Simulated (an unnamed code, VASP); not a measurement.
Two plane-wave programs on Nb2SnB2O

File INCAR:

```
SYSTEM = Nb2SnB2O
PREC = Accurate ; ENCUT = 600
EDIFF = 1E-6 ; ISMEAR = 0
SIGMA = 0.15 ; LREAL = .False.
LASPH = .True. ; NELM = 60
ALGO = Normal ; ISIF = 3
LWAVE = .False. ; LCHARG = .False.
GGA = PE ; IBRION = 2
NSW = 36 ; EDIFFG = -0.08
```

File KPOINTS:

```
regular mesh
0
Gamma
  3 3 3
  0 0 0
```

The input POSCAR:

```
Nb2SnB2O
1.0
   -2.5323331000      2.5323331000      4.0858982400
    2.5323331000     -2.5323331000      4.0858982400
    2.5323331000      2.5323331000     -4.0858982400
Nb Sn B O
2 1 2 1
Direct
    0.7239056400      0.7239056400      0.0000000000
    0.2760943600      0.2760943600      0.0000000000
    0.0000000000      0.0000000000      0.0000000000
    0.7500000000      0.2500000000      0.5000000000
    0.2500000000      0.7500000000      0.5000000000
    0.5000000000      0.5000000000      0.0000000000
```

Input for the unnamed code:

```yaml
crystal:
  lattice:
    - [-2.5323331, 2.5323331, 4.08589824]
    - [2.5323331, -2.5323331, 4.08589824]
    - [2.5323331, 2.5323331, -4.08589824]
  atoms:
    - { symbol: Nb, position: [0.72390564, 0.72390564, 0.0] }
    - { symbol: Nb, position: [0.27609436, 0.27609436, 0.0] }
    - { symbol: Sn, position: [0.0, 0.0, 0.0] }
    - { symbol: B, position: [0.75, 0.25, 0.5] }
    - { symbol: B, position: [0.25, 0.75, 0.5] }
    - { symbol: O, position: [0.5, 0.5, 0.0] }
basis:
  ecutwfc: 420
kpoints:
  mp_grid: { grid: [3, 3, 3] }
hamiltonian:
  xc: pbe
scf:
  occupations: { method: gaussian, width: 0.15 }
  lower_state_search: "off"
output:
  forces: true
  stress: true
  eigenvalues: true
relax:
  adjacent_minimum: "off"
  f_tol: 0.08
  max_steps: 16
  cell: { stress_tol: 0.8 }
```

Alike in both runs: task relaxation of cell and atoms; functional PBE; k mesh 3 × 3 × 3; occupations gaussian, width 0.15 eV; no spin polarisation.

```csv
,VASP,unnamed code
version,VASP 6.6.1,unnamed code
potentials or method,"VASP PAW PBE potentials, release 64 (Nb_sv, Sn_d, B, O)","scalar-relativistic, plane waves, PAW"
plane-wave cutoff (eV),600,420
valence electrons in the cell,52,52
```

|  | VASP | unnamed code | unnamed code less VASP |
| --- | --- | --- | --- |
| gap on the k mesh at the Fermi level, each at its own relaxed structure (eV) | none | none | - |
| relaxed volume (Å³/atom) | 15.53 | 15.56 | +0.031 |
| relaxed cell length with the largest relative difference (Å) | 5.754 | 5.758 | +0.0031 |
| energy change over the relaxation (meV/atom) | -1230 | -1231 | -1.2 |

A gap of «none» marks a metal or a gap that the smearing closes.

Caveats: the k mesh is coarse (spacing up to 0.58 Å⁻¹), so the values aren't converged.

Time and hardware:

- unnamed code: 23 s of wall time on 1 thread of an Arm Neoverse V1, started by `dft run input.yaml --threads 1 --pin off --max-ram 2560MiB --backend cpu --events-out ev --progress --plain --runs-dir out`.

Each run was timed once on a shared host, so it is rough. The unnamed code's time covers its whole relaxation, of 10 steps. The unnamed code was a development build. These times show the scale of the cost.
